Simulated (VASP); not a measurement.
These are PBEsol GGA, VASP's PBE PAW potentials (set 64) (plane waves; VASP 6.6.1) values and carry that method's errors.

A VASP calculation is set up with these files.

### POSCAR
```
K2S
1
    0.0000000000     3.7416800000     3.7416800000
    3.7416800000     0.0000000000     3.7416800000
    3.7416800000     3.7416800000     0.0000000000
K S
2 1
Direct
  0.2500000000   0.2500000000   0.2500000000
  0.7500000000   0.7500000000   0.7500000000
  0.0000000000   0.0000000000   0.0000000000
```

INCAR:
```
# general
SYSTEM  =  K2S
PREC    =  Accurate
ENCUT   =  300
LREAL   =  .FALSE.
LASPH   =  .TRUE.

# electronic loop
EDIFF   =  1E-6
NELM    =  100
ALGO    =  Normal

# smearing
ISMEAR  =  -1
SIGMA   =  0.01

# functional
GGA     =  PS

# ions
ISIF    =  2

# output
LWAVE   =  .FALSE.
LCHARG  =  .FALSE.
```

KPOINTS:
```
Regular mesh
0
Gamma
6 6 6
0 0 0
```

POTCAR, in this order: K_sv S (PBE.64 set). Program: vasp_std.

The resulting files:

OSZICAR:
```
       N       E                     dE             d eps       ncg     rms          rms(c)
DAV:   1     0.110829555424E+03    0.11083E+03   -0.87150E+03   536   0.855E+02
DAV:   2    -0.260921982947E+01   -0.11344E+03   -0.11066E+03   608   0.263E+02
DAV:   3    -0.110590339282E+02   -0.84498E+01   -0.84332E+01   976   0.552E+01
DAV:   4    -0.111948451557E+02   -0.13581E+00   -0.13579E+00   712   0.684E+00
DAV:   5    -0.111991094184E+02   -0.42643E-02   -0.42641E-02   856   0.841E-01    0.511E+00
DAV:   6    -0.992503729675E+01    0.12741E+01   -0.40282E+00   632   0.855E+00    0.463E+00
DAV:   7    -0.984474013481E+01    0.80297E-01   -0.91097E-01   656   0.355E+00    0.339E+00
DAV:   8    -0.985740061570E+01   -0.12660E-01   -0.24682E-01   568   0.215E+00    0.826E-01
DAV:   9    -0.984624378812E+01    0.11157E-01   -0.77730E-02   688   0.888E-01    0.492E-01
DAV:  10    -0.985028131184E+01   -0.40375E-02   -0.63154E-03   536   0.378E-01    0.105E-01
DAV:  11    -0.985024268986E+01    0.38622E-04   -0.18668E-03   760   0.145E-01    0.766E-02
DAV:  12    -0.985047855678E+01   -0.23587E-03   -0.89508E-04   544   0.110E-01    0.448E-02
DAV:  13    -0.985046534931E+01    0.13207E-04   -0.13033E-04   720   0.393E-02    0.305E-03
DAV:  14    -0.985046627029E+01   -0.92098E-06   -0.55409E-06   480   0.945E-03
   1 F= -.98504663E+01 E0= -.98504663E+01  d E =-.313590E-11
```

**OUTCAR**
```
------------------------ aborting loop because EDIFF is reached ----------------------------------------
  FORCE on cell =-STRESS in cart. coord.  units (eV):
  Direction    XX          YY          ZZ          XY          YZ          ZX
  --------------------------------------------------------------------------------------
  Total       -0.7676761     -0.7676761     -0.7676761      0.0000000      0.0000000      0.0000000
  in kB      -11.7397458    -11.7397458    -11.7397458      0.0000000      0.0000000      0.0000000
  external PRESSURE =     -11.7397458 kB  Pullay stress =       0.0000000 kB
  volume of cell :      104.77
      direct lattice vectors                 reciprocal lattice vectors
     0.000000000  3.741680000  3.741680000    -0.133629813  0.133629813  0.133629813
     3.741680000  0.000000000  3.741680000     0.133629813 -0.133629813  0.133629813
     3.741680000  3.741680000  0.000000000     0.133629813  0.133629813 -0.133629813
  FREE ENERGIE OF THE ION-ELECTRON SYSTEM (eV)
  ---------------------------------------------------
  free  energy   TOTEN  =        -9.8504662703 eV

  energy  without entropy=       -9.8504662703  energy(sigma->0) =       -9.85046627
```
(Selected blocks of OUTCAR.)

At this cut-off the stress carries a Pulay error, which pulls relaxed volumes low.

The structure is a typed K2S crystal. The cell was not relaxed at this level.
